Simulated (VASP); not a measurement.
# TePd (P-6m2) in VASP: a series of runs

Runs on TePd. Level: PBE. Tasks: single point, relaxation of cell and atoms.

Program: VASP 6.6.1. These are calculated values, not measurements. Logs are shortened: lines on timing, memory, paths and dates and some standing lists are left out, and cuts for length are marked.

### Step 1. The cell of the first run

The structure is hexagonal, space group P-6m2 (No. 187). Conventional cell: a = 4.065 Å, b = 4.065 Å, c = 3.199 Å, α = 90.00°, β = 90.00°, γ = 120.00°. Te (site symmetry -6m2) has 6 Pd at 2.84 Å and 2 Te at 3.20 Å within 3.7 Å. Pd (site symmetry -6m2) has 6 Te at 2.84 Å and 2 Pd at 3.20 Å within 3.7 Å.

### Step 2. Single point, PBE

Input file INCAR:

```
SYSTEM = TePd
PREC = Accurate
ENCUT = 500
EDIFF = 1E-6
ISMEAR = 0
SIGMA = 0.1
LREAL = .FALSE.
LASPH = .TRUE.
NELM = 120
ALGO = Normal
ISIF = 2
LWAVE = .FALSE.
LCHARG = .TRUE.
GGA = PE
LELF = .TRUE.
LVHAR = .TRUE.
NBANDS = 15
GGA_COMPAT = .FALSE.
```

Input file KPOINTS:

```
Automatic mesh
0
G
  6 6 6
  0 0 0
```

Input file POSCAR:

```
TePd
1.0
    4.0654365963      0.0000000000      0.0000000000
   -2.0327182982      3.5207713699      0.0000000000
    0.0000000000      0.0000000000      3.1994869317
Te Pd
1 1
Direct
    0.0000000000      0.0000000000      0.0000000000
    0.3333333333      0.6666666667      0.5000000000
```

Potentials or basis: VASP PAW PBE potentials, release 64 (Te, Pd).

Command:

```console
> cat potpaw_PBE.64/Te/POTCAR potpaw_PBE.64/Pd/POTCAR > POTCAR
> mpirun -np 1 vasp_std > vasp.out
```

OUTCAR:

```text
SYSTEM = TePd
   PREC = Accurate
   ENCUT = 500
   EDIFF = 1E-6
   ISMEAR = 0
   LREAL = .FALSE.
   LASPH = .TRUE.
   NELM = 120
   ISIF = 2
   GGA = PE

 ion  position               nearest neighbor table
   1  0.000  0.000  0.000-   2 2.84   2 2.84   2 2.84   2 2.84   2 2.84   2 2.84
   2  0.333  0.667  0.500-   1 2.84   1 2.84   1 2.84   1 2.84   1 2.84   1 2.84

  LATTYP: Found a hexagonal cell.
 ALAT       =     4.0654365963
 C/A-ratio  =     0.7869971296

  Lattice vectors:

 A1 = (   4.0654365963,   0.0000000000,   0.0000000000)
 A2 = (  -2.0327182982,   3.5207713699,   0.0000000000)
 A3 = (   0.0000000000,   0.0000000000,   3.1994869317)

Analysis of symmetry for initial positions (statically):
=====================================================================
 Subroutine PRICEL returns:
 Original cell was already a primitive cell.

 Routine SETGRP: Setting up the symmetry group for a
 hexagonal supercell.

 Subroutine GETGRP returns: Found 12 space group operations
 (whereof 12 operations were pure point group operations)
 out of a pool of 24 trial point group operations.

The static configuration has the point symmetry D_3h.

Analysis of symmetry for dynamics (positions and initial velocities):
=====================================================================
 Subroutine PRICEL returns:
 Original cell was already a primitive cell.

 Routine SETGRP: Setting up the symmetry group for a
 hexagonal supercell.

 Subroutine GETGRP returns: Found 12 space group operations
 (whereof 12 operations were pure point group operations)
 out of a pool of 24 trial point group operations.

The dynamic configuration has the point symmetry D_3h.

 Subroutine INISYM returns: Found 12 space group operations
 (whereof 12 operations are pure point group operations),
 and found     1 'primitive' translations

----------------------------------------------------------------------------------------

                                     Primitive cell

  volume of cell :      45.7958

  direct lattice vectors                    reciprocal lattice vectors
     4.065436596  0.000000000  0.000000000     0.245976041  0.142014334  0.000000000
    -2.032718298  3.520771370  0.000000000     0.000000000  0.284028667  0.000000000
     0.000000000  0.000000000  3.199486932     0.000000000  0.000000000  0.312550112

  length of vectors
     4.065436596  4.065436596  3.199486932     0.284028667  0.284028667  0.312550112

  position of ions in fractional coordinates (direct lattice)
     0.000000000  0.000000000  0.000000000
     0.333333333  0.666666667  0.500000000

  ion indices of the primitive-cell ions
   primitive index   ion index
                 1           1
                 2           2

----------------------------------------------------------------------------------------

 KPOINTS: Automatic mesh

Automatic generation of k-mesh.
 Grid dimensions read from file:
 generate k-points for:    6    6    6

 Generating k-lattice:

  Cartesian coordinates                     Fractional coordinates (reciprocal lattice)
     0.040996007  0.023669056  0.000000000     0.166666667  0.000000000  0.000000000
     0.000000000  0.047338111  0.000000000     0.000000000  0.166666667  0.000000000
     0.000000000  0.000000000  0.052091685     0.000000000  0.000000000  0.166666667

  Length of vectors
     0.047338111  0.047338111  0.052091685

  Shift w.r.t. Gamma in fractional coordinates (k-lattice)
     0.000000000  0.000000000  0.000000000

 Subroutine IBZKPT returns following result:
 ===========================================

 Found     28 irreducible k-points:

 Following reciprocal coordinates:
            Coordinates               Weight
  0.000000  0.000000  0.000000      1.000000
  0.166667  0.000000  0.000000      6.000000
  0.333333 -0.000000  0.000000      6.000000
  0.500000 -0.000000  0.000000      3.000000
  0.166667  0.166667  0.000000      6.000000
  0.333333  0.166667  0.000000     12.000000
[... 16 lines left out ...]
  0.166667  0.000000  0.500000      6.000000
  0.333333 -0.000000  0.500000      6.000000
 [... further k-points ...]
   k-points           NKPTS =     28   k-points in BZ     NKDIM =     28   number of bands    NBANDS=     15
   number of dos      NEDOS =    301   number of ions     NIONS =      2
   total plane-waves  NPLWV =  21600
   dimension x,y,z NGX =    30 NGY =   30 NGZ =   24
   dimension x,y,z NGXF=    60 NGYF=   60 NGZF=   48
   ions per type =               1   1
   NGX,Y,Z   is equivalent  to a cutoff of  12.27, 12.27, 12.47 a.u.
   NGXF,Y,Z  is equivalent  to a cutoff of  24.54, 24.54, 24.94 a.u.
 SYSTEM =  TePd
   PREC   = accura    normal or accurate (medium, high low for compatibility)
   ISTART =      0    job   : 0-new  1-cont  2-samecut
   ICHARG =      2    charge: 1-file 2-atom 10-const
   ISPIN  =      1    spin polarized calculation?
   LNONCOLLINEAR =      F non collinear calculations
   LSORBIT =      F    spin-orbit coupling
   LASPH  =      T    aspherical Exc in radial PAW
   ENCUT  =  500.0 eV  36.75 Ry    6.06 a.u.   7.41  7.41  5.83*2*pi/ulx,y,z
   NELM   =    120;   NELMIN=  2; NELMDL= -5     # of ELM steps
   EDIFF  = 0.1E-05   stopping-criterion for ELM
   LREAL  =      F    real-space projection
   EDIFFG = 0.1E-04   stopping-criterion for IOM
   NSW    =      0    number of steps for IOM
   IBRION =     -1    ionic relax: 0-MD 1-quasi-New 2-CG
   NFREE  =      0    steps in history (QN), initial steepest desc. (CG)
   ISIF   =      2    stress and relaxation
   ISYM   =      2    0-nonsym 1-usesym 2-fastsym
   POTIM  = 0.5000    time-step for ionic-motion
   TEBEG  =    0.0;   TEEND  =   0.0 temperature during run
   PSTRESS=    0.0 pullay stress
   NELECT =      16.0000    total number of electrons
   NUPDOWN=      -1.0000    fix difference up-down
   EMIN   =  10.00;   EMAX   =-10.00  energy-range for DOS
   EFERMI =   0.00;   METHOD = LEGACY
   ISMEAR =     0;   SIGMA  =   0.10  broadening in eV -4-tet -1-fermi 0-gaus
   EFERMI_NEDOS =   21; number of points for ismear=-14 and -15
   IALGO  =     38    algorithm
   IMIX   =      4    mixing-type and parameters
     AMIX     =   0.40;   BMIX     =  1.00
     AMIX_MAG =   1.60;   BMIX_MAG =  1.00
  volume/ion in A,a.u.               =      22.90       154.52
  Fermi-wavevector in a.u.,A,eV,Ry     =   1.153028  2.178906 18.088574  1.329473
  Thomas-Fermi vector in A             =   2.289675
   LORBIT       =      0    0 simple, 1 ext, 2 COOP (PROOUT), +10 PAW based schemes
   GGA     = PE    functional components
   LHFCALC =     F    Hartree Fock is set to
   AEXX    =    0.0000 exact exchange contribution
   IVDW    =     0    specifies the selected vdW correction
   LEPSILON=     F    determine dielectric tensor
   LRPA    =     F    only Hartree local field effects (RPA)
 non-spin polarized calculation
 Gauss-broadening in eV      SIGMA  =   0.10
  energy-cutoff  :      500.00
  volume of cell :       45.80
 maximum number of plane-waves:      1182
 NGX is ok and might be reduce to    30
   NGX = 15   NGY = 15   NGZ = 11

 number of electron      16.0000000 magnetization

 Free energy of the ion-electron system (eV)
  ---------------------------------------------------
  ext. energy  EPLUGINS =         0.00000000
  ---------------------------------------------------
  free energy    TOTEN  =        -8.69890794 eV

  energy without entropy =       -8.69359911  energy(sigma->0) =       -8.69625353

 E-fermi :   8.2388     XC(G=0): -10.6946

 val. band max:        8.1320307238   @ k =   0.1667   0.0000   0.5000
 cond. band min:       8.3136889180   @ k =   0.3333   0.1667   0.3333
 fundamental gap:      0.1816581943
 Fermi energy:         8.2388020972

 k-point     1 :       0.0000    0.0000    0.0000
  band No.  band energies     occupation
      1      -5.2433      2.00000
      2       3.8788      2.00000
      3       3.8788      2.00000
      4       4.4401      2.00000
      5       5.8214      2.00000
      6       5.8214      2.00000
      7       8.6958      0.00000
      8       8.6958      0.00000
      9       9.2734      0.00000
     10      10.1368      0.00000
     11      13.6735      0.00000
     12      13.6735      0.00000
     13      15.2250      0.00000
     14      17.4849      0.00000
     15      22.7753      0.00000

 k-point     2 :       0.1667    0.0000    0.0000
  band No.  band energies     occupation
      1      -5.0568      2.00000
      2       3.3576      2.00000
      3       4.0244      2.00000
      4       4.5613      2.00000
      5       5.6376      2.00000
      6       5.8125      2.00000
      7       7.3955      2.00000
      8       8.0448      1.99391
      9       9.7132      0.00000
     10      11.3214      0.00000
     11      13.6226      0.00000
     12      14.7645      0.00000
     13      15.6519      0.00000
     14      18.9113      0.00000
     15      20.8160      0.00000

 k-point     3 :       0.3333   -0.0000    0.0000
  band No.  band energies     occupation
      1      -4.6287      2.00000
      2       2.3930      2.00000
      3       4.4097      2.00000
      4       4.6645      2.00000
      5       5.3473      2.00000
      6       5.7949      2.00000
      7       6.2159      2.00000
      8       6.9625      2.00000
      9      10.5895      0.00000
     10      11.4580      0.00000
     11      15.6703      0.00000
     12      15.8484      0.00000
     13      17.1453      0.00000
     14      19.1783      0.00000
     15      21.0380      0.00000
[... 343 lines left out ...]
 k-point    23 :       0.1667    0.0000    0.5000
  band No.  band energies     occupation
      1      -2.9924      2.00000
      2       1.3996      2.00000
      3       4.1319      2.00000
      4       4.2557      2.00000
      5       5.2584      2.00000
      6       5.3909      2.00000
      7       6.9909      2.00000
      8       8.1320      1.86895
      9       9.2843      0.00000
     10      12.7038      0.00000
     11      14.0272      0.00000
     12      15.0366      0.00000
     13      15.7832      0.00000
     14      16.7198      0.00000
     15      18.7206      0.00000

 k-point    24 :       0.3333   -0.0000    0.5000
  band No.  band energies     occupation
      1      -2.7807      2.00000
      2       1.8398      2.00000
      3       3.8071      2.00000
      4       3.9800      2.00000
      5       5.4632      2.00000
      6       5.6394      2.00000
      7       6.8269      2.00000
      8       7.2270      2.00000
      9       9.7208      0.00000
     10      10.4945      0.00000
     11      13.5719      0.00000
     12      13.7221      0.00000
     13      15.6777      0.00000
     14      18.5783      0.00000
     15      20.0154      0.00000

 [... further k-points ...]
[... 5 lines left out ...]
  --------------------------------------------------------------------------------------
  -------------------------------------------------------------------------------------
  Total        0.0129353      0.0129353     -0.0361993     -0.0000000      0.0000000      0.0000000
  in kB        0.4525451      0.4525451     -1.2664438     -0.0000000      0.0000000      0.0000000
  external PRESSURE =      -0.1204512 kB  Pullay stress =       0.0000000 kB

 VOLUME and BASIS-vectors are now :
 -----------------------------------------------------------------------------
  energy-cutoff  :      500.00
  volume of cell :       45.80
      direct lattice vectors                 reciprocal lattice vectors
     4.065436596  0.000000000  0.000000000     0.245976041  0.142014334  0.000000000
    -2.032718298  3.520771370  0.000000000     0.000000000  0.284028667  0.000000000
     0.000000000  0.000000000  3.199486932     0.000000000  0.000000000  0.312550112

 POSITION                                       TOTAL-FORCE (eV/Angst)
 -----------------------------------------------------------------------------------
      0.00000      0.00000      0.00000         0.000000      0.000000      0.000000
     -0.00000      2.34718      1.59974         0.000000      0.000000      0.000000
 -----------------------------------------------------------------------------------
    total drift:                               -0.000000      0.000000     -0.000000

  FREE ENERGIE OF THE ION-ELECTRON SYSTEM (eV)
  ---------------------------------------------------
  free  energy   TOTEN  =        -8.6989079429 eV

  energy  without entropy=       -8.6935991101  energy(sigma->0) =       -8.69625353
```

It took 9.1 s on 1 thread of AMD EPYC 9R45 (Zen 5), shared host; peak memory 0.14 GiB.

What came out:

- Free energy: -8.6989 eV
- Pressure: 0.0 GPa
- Band gap on the k mesh: zero (band 8 reaches 9.10 eV, above the bottom of band 9 at 7.64 eV)

Stress tensor (GPa, compression positive):
```
 0.05  0.00  0.00
 0.00  0.05  0.00
 0.00  0.00 -0.13
```

Levels at points of the mesh, in eV from the Fermi level:
| k point | band 6 | band 7 | band 8 | band 9 | band 10 | band 11 |
| --- | --- | --- | --- | --- | --- | --- |
| (0.00, 0.00, 0.00) | -2.42 | 0.46 | 0.46 | 1.03 | 1.90 | 5.43 |
| (0.50, 0.00, 0.00) | -2.45 | -2.39 | -1.85 | 2.82 | 3.13 | 7.43 |
| (0.00, 0.00, 0.50) | -2.96 | -1.23 | 0.80 | 0.80 | 4.86 | 5.76 |
| (0.50, 0.00, 0.50) | -2.06 | -2.03 | -1.23 | 1.25 | 1.68 | 4.87 |

Caveat: spin-orbit coupling is left out, which moves the levels of the heavy elements.

### Step 3. Single point, PBE, collinear spin, ferromagnetic start

Input file INCAR:

```
SYSTEM = TePd
PREC     = Accurate       ! precision mode
ENCUT    = 500            ! plane-wave cutoff, eV
EDIFF    = 1E-6           ! SCF threshold, eV
ISMEAR   = 0              ! smearing method
SIGMA    = 0.1            ! smearing width, eV
LREAL    = .FALSE.        ! projectors in reciprocal space
LASPH    = .TRUE.         ! aspherical terms in the spheres
NELM     = 200            ! most SCF steps
ALGO     = Normal         ! electronic algorithm
ISIF     = 2              ! what is computed and relaxed
LWAVE    = .FALSE.        ! write WAVECAR
LCHARG   = .FALSE.        ! write CHGCAR
ISPIN    = 2              ! spin polarisation
MAGMOM   = 0 1            ! initial moments
LORBIT   = 11             ! projections on sites
LMAXMIX  = 4              ! l up to which the mixer works
GGA      = PE             ! functional
NBANDS   = 19             ! bands
GGA_COMPAT= .FALSE.
```

KPOINTS is that of step 2.

POSCAR is that of step 2.

Potentials or basis: VASP PAW PBE potentials, release 64 (Te, Pd).

Command:

```console
> cat potpaw_PBE.64/Te/POTCAR potpaw_PBE.64/Pd/POTCAR > POTCAR
> mpirun -np 1 vasp_std > vasp.out
```

Run time: 19 s. Hardware: 1 thread of AMD EPYC 9R45 (Zen 5), shared host; peak memory 0.16 GiB.

It converged, with:

- Free energy: -8.6989 eV
- Pressure: 0.0 GPa
- Band gap on the k mesh: zero (filled and empty bands overlap)
- Net moment: 0.00 μB per cell
- Valence electrons inside the program's atomic spheres: Te 3.29; Pd 9.36

Stress tensor (GPa, compression positive):
```
 0.02  0.00  0.00
 0.00  0.02  0.00
 0.00  0.00 -0.16
```

Levels at points of the mesh, in eV from the Fermi level:
Spin up:
```
           k point  band 4  band 5  band 6  band 7  band 8  band 9  band 10  band 11  band 12  band 13
(0.00, 0.00, 0.00)   -3.80   -2.42   -2.42    0.46    0.46    1.03     1.90     5.43     5.43     6.99
(0.50, 0.00, 0.00)   -3.53   -3.01   -2.45   -2.39   -1.85    2.82     3.13     7.43     9.57    10.28
(0.00, 0.00, 0.50)   -3.92   -2.96   -2.96   -1.23    0.80    0.80     4.86     5.75     7.89     7.89
(0.50, 0.00, 0.50)   -4.48   -2.46   -2.06   -2.03   -1.23    1.25     1.68     4.87     4.96     7.43
```
Spin down:
| k point | band 4 | band 5 | band 6 | band 7 | band 8 | band 9 | band 10 | band 11 | band 12 | band 13 |
| --- | --- | --- | --- | --- | --- | --- | --- | --- | --- | --- |
| (0.00, 0.00, 0.00) | -3.80 | -2.42 | -2.42 | 0.46 | 0.46 | 1.03 | 1.90 | 5.43 | 5.43 | 6.99 |
| (0.50, 0.00, 0.00) | -3.53 | -3.01 | -2.45 | -2.39 | -1.85 | 2.82 | 3.13 | 7.43 | 9.57 | 10.28 |
| (0.00, 0.00, 0.50) | -3.92 | -2.96 | -2.96 | -1.23 | 0.80 | 0.80 | 4.86 | 5.75 | 7.89 | 7.89 |
| (0.50, 0.00, 0.50) | -4.48 | -2.46 | -2.06 | -2.03 | -1.23 | 1.25 | 1.68 | 4.87 | 4.96 | 7.43 |

Caveat: spin-orbit coupling is left out, which moves the levels of the heavy elements.

### Step 4. Single point, PBE

This run uses another cell than the first one, of 22.97 Å³/atom, 1.003 times its volume.

Input file INCAR:

```
SYSTEM = TePd
ALGO     = Normal         ! electronic algorithm
EDIFF    = 1E-6           ! SCF threshold, eV
ENCUT    = 500            ! plane-wave cutoff, eV
GGA      = PE             ! functional
GGA_COMPAT= .False.      
ISIF     = 2              ! what is computed and relaxed
ISMEAR   = 0              ! smearing method
LASPH    = .True.         ! aspherical terms in the spheres
LCHARG   = .False.        ! write CHGCAR
LREAL    = .False.        ! projectors in reciprocal space
LWAVE    = .False.        ! write WAVECAR
NBANDS   = 15             ! bands
NELM     = 120            ! most SCF steps
PREC     = Accurate       ! precision mode
SIGMA    = 0.1            ! smearing width, eV
```

Input file KPOINTS:

```
k-points
0
Gamma
  18 18 18
  0 0 0
```

Input file POSCAR:

```
TePd
1.0
    4.0763744320      0.0000000000      0.0000000000
   -2.0381872160      3.5302438135      0.0000000000
    0.0000000000      0.0000000000      3.1929103604
Te Pd
1 1
Direct
    0.0000000000      0.0000000000      0.0000000000
    0.3333333333      0.6666666667      0.5000000000
```

Command:

```console
> cat potpaw_PBE.64/Te/POTCAR potpaw_PBE.64/Pd/POTCAR > POTCAR
> mpirun -np 1 vasp_std > vasp.out
```

It took 87 s on 1 thread of AMD EPYC 9R45 (Zen 5), shared host; peak memory 0.34 GiB.

Results (log left out):

* Free energy: -8.7227 eV
* Pressure: -0.1 GPa
* Band gap on the k mesh: zero (band 8 reaches 9.04 eV, above the bottom of band 9 at 7.61 eV)

Levels at points of the mesh, in eV from the Fermi level:
```tsv
k point	band 5	band 6	band 7	band 8	band 9	band 10	band 11	band 12
(0.00, 0.00, 0.00)	-2.28	-2.28	0.53	0.53	1.21	1.96	5.49	5.49
(0.50, 0.00, 0.00)	-2.86	-2.32	-2.28	-1.75	2.96	3.20	7.58	9.62
(0.00, 0.00, 0.50)	-2.84	-2.84	-1.09	0.88	0.88	4.93	5.84	7.96
(0.50, 0.00, 0.50)	-2.35	-1.94	-1.92	-1.12	1.38	1.76	4.96	5.05
```

Caveat: spin-orbit coupling is left out, which moves the levels of the heavy elements.

(Continued in part 2 of 2.)
